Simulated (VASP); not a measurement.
Method: SCAN meta-GGA, VASP's PBE PAW potentials (set 64) (plane waves; VASP 6.6.1).

Gaps are without spin-orbit coupling.

Order these relaxed crystals by band gap, smallest first: MgS, Fm-3m (225); PtSe2, P-3m1 (164); CeO2, Fm-3m (225); ZnS, P6_3mc (186).

PtSe2, P-3m1 (164) (0.60 eV), CeO2, Fm-3m (225) (2.24 eV), ZnS, P6_3mc (186) (2.80 eV), MgS, Fm-3m (225) (3.44 eV)

PtSe2's gap belongs to a cell whose layers relaxed too far apart (c = 5.65 Å, measured 5.03 Å), as SCAN ran without a dispersion correction. Closer layers narrow the gap, and real bulk PtSe2 is a semimetal.
